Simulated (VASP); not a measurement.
VASP runs on ZrS2 (space group P-3m1) share one base input (PBE GGA, plane waves, VASP's PBE PAW potentials (set 64)) and change the settings named in each case.

File POSCAR:
```
ZrS2
12.3225940
  0.3055231715   0.0000000000   0.0000000000
 -0.1527615858   0.2645908808   0.0000000000
  0.0000000000   0.0000000000   0.5000000000
Zr S
1 2
Cartesian
  0.0000000000   0.0000000000   0.0000000000
  0.1527617385   0.0881968721   0.3810450000
 -0.0000001528   0.1763940087   0.1189550000
```

### INCAR
```
! general
SYSTEM  = ZrS2
PREC    = Accurate
ENCUT   = 300
LREAL   = F
LASPH   = T

! electronic loop
EDIFF   = 1E-6
NELM    = 100
ALGO    = Normal
LMAXMIX = 4

! smearing
ISMEAR  = 0
SIGMA   = 0.01

! functional
GGA     = PE

! ions
ISIF    = 2

! output
LWAVE   = F
LCHARG  = F
```

**KPOINTS**
```
Automatic mesh
0
gamma
 8 8 5
0 0 0
```

POTCAR, in this order: Zr_sv S (PBE.64 set). Program: vasp_std.

Task: The input is changed, and against the base run the pressure goes up by 5.30 GPa; the largest force drops by 0.532 eV/Å. Name the change that produced these shifts.
A) GGA removed, POTCAR Zr_sv S (LDA.64 set)
B) LDAU = .TRUE., LDAUJ = 0 0, LDAUL = 2 -1, LDAUTYPE = 2, LDAUU = 7.0 0
C) GGA_COMPAT = .FALSE., LNONCOLLINEAR = .TRUE., LSORBIT = .TRUE., MAGMOM = 0.0 0.0 0.0 0.0 0.0 0.0 0.0 0.0 0.0, program vasp_ncl
D) KPOINTS 2×2×1 Γ-centred mesh

Result: B, LDAU = .TRUE., LDAUJ = 0 0, LDAUL = 2 -1, LDAUTYPE = 2, LDAUU = 7.0 0

At this cut-off the stress carries a Pulay error, which pulls relaxed volumes low.

The structure comes from a computed database's ZrS2 entry; how it stands against other phases isn't given here. The cell was not relaxed at this level, forces remain on its atoms, and it may have been scaled.
